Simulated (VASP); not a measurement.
VASP input:

INCAR:
```
SYSTEM = HfB2
PREC = Accurate
ENCUT = 520
EDIFF = 1E-6
NELM = 100
ALGO = Normal
LREAL = .FALSE.
LASPH = .TRUE.
ISMEAR = 1
SIGMA = 0.1
GGA = PE
LMAXMIX = 6
LWAVE = .FALSE.
LCHARG = .FALSE.
ISIF = 2
IBRION = 2
NSW = 0
EDIFFG = -0.01
```

KPOINTS:
```
Automatic mesh
0
Gamma
9 9 7
0 0 0
```

File POSCAR:
```
HfB2
1
    1.5700000000    -2.7193200000     0.0000000000
    1.5700000000     2.7193200000     0.0000000000
    0.0000000000     0.0000000000     3.4800000000
Hf B
1 2
Direct
  0.0290230857   0.0474100353   0.0000000000
  0.3333330000   0.6666670000   0.5000000000
  0.6666670000   0.3333330000   0.5000000000
```

POTCAR, in this order: Hf_pv B (PBE.64 set). Program: vasp_std.

### Question
Does this input run properly? What does VASP do?

### Answer
There is a fault: NSW = 0, so the ions never move. The run ends without an error. Against the sound run, the energy per atom (σ→0) rises by 0.038 eV/atom; the pressure rises by 1.31 GPa; the largest force goes up by 1.759 eV/Å.

File standard output:
```
 POSCAR found type information on POSCAR HfB
 POSCAR found :  2 types and       3 ions
 Reading from existing POTCAR
 Reading from existing POTCAR
 LDA part: xc-table for (Slater+PW92), standard interpolation
 POSCAR, INCAR and KPOINTS ok, starting setup
 WAVECAR not read
 entering main loop
       N       E                     dE             d eps       ncg     rms          rms(c)
DAV:   1     0.277073711803E+02    0.27707E+02   -0.84129E+03  3936   0.127E+03
DAV:   2    -0.269660492145E+02   -0.54673E+02   -0.51376E+02  4776   0.241E+02
DAV:   3    -0.286524263316E+02   -0.16864E+01   -0.16643E+01  5184   0.322E+01
DAV:   4    -0.286661062743E+02   -0.13680E-01   -0.13665E-01  4784   0.311E+00
DAV:   5    -0.286662456935E+02   -0.13942E-03   -0.13939E-03  5164   0.258E-01    0.531E+01
DAV:   6    -0.263765397042E+02    0.22897E+01   -0.53520E+00  4864   0.152E+01    0.387E+01
DAV:   7    -0.263381607640E+02    0.38379E-01   -0.16047E+00  5060   0.872E+00    0.120E+01
DAV:   8    -0.262776592317E+02    0.60502E-01   -0.42366E-01  4820   0.460E+00    0.183E+00
DAV:   9    -0.262736684675E+02    0.39908E-02   -0.29149E-02  4660   0.135E+00    0.280E-01
DAV:  10    -0.262736408563E+02    0.27611E-04   -0.74784E-04  4884   0.240E-01    0.357E-01
DAV:  11    -0.262736344179E+02    0.64384E-05   -0.13264E-04  4860   0.890E-02    0.158E-01
DAV:  12    -0.262736306002E+02    0.38177E-05   -0.97392E-06  4816   0.278E-02    0.163E-02
DAV:  13    -0.262736307465E+02   -0.14633E-06   -0.42056E-07  2820   0.645E-03
   1 F= -.26273631E+02 E0= -.26273731E+02  d E =0.301997E-03
```

**OUTCAR**
```
------------------------ aborting loop because EDIFF is reached ----------------------------------------
  FORCE on cell =-STRESS in cart. coord.  units (eV):
  Direction    XX          YY          ZZ          XY          YZ          ZX
  --------------------------------------------------------------------------------------
  Total        0.4599901      0.2889470      0.5584498      0.0817596      0.0000000      0.0000000
  in kB       24.8021806     15.5797178     30.1110225      4.4083891      0.0000000      0.0000000
  external PRESSURE =      23.4976403 kB  Pullay stress =       0.0000000 kB
  volume of cell :       29.71
      direct lattice vectors                 reciprocal lattice vectors
     1.570000000 -2.719320000  0.000000000     0.318471338 -0.183869497  0.000000000
     1.570000000  2.719320000  0.000000000     0.318471338  0.183869497  0.000000000
     0.000000000  0.000000000  3.480000000     0.000000000  0.000000000  0.287356322
 POSITION                                       TOTAL-FORCE (eV/Angst)
 -----------------------------------------------------------------------------------
      0.12000      0.05000      0.00000        -1.627773     -0.678141      0.000000
      1.57000      0.90644      1.74000         0.868827      0.393799      0.000000
      1.57000     -0.90644      1.74000         0.758946      0.284342      0.000000
 -----------------------------------------------------------------------------------
    total drift:                                0.000055     -0.000027     -0.000000
  FREE ENERGIE OF THE ION-ELECTRON SYSTEM (eV)
  ---------------------------------------------------
  free  energy   TOTEN  =       -26.2736307465 eV

  energy  without entropy=      -26.2739327437  energy(sigma->0) =      -26.27373141
```
(Selected blocks of OUTCAR.)

To mend it, set NSW = 40.

The mended run (PBE GGA, plane waves, VASP's PBE PAW potentials (set 64)) converges, and its OSZICAR ends with
```
   5 F= -.26388140E+02 E0= -.26388144E+02  d E =-.385902E-03
```

The compound is HfB2 in the AlB2 type structure. The cell was not relaxed at this level, atoms are displaced from their ideal sites.
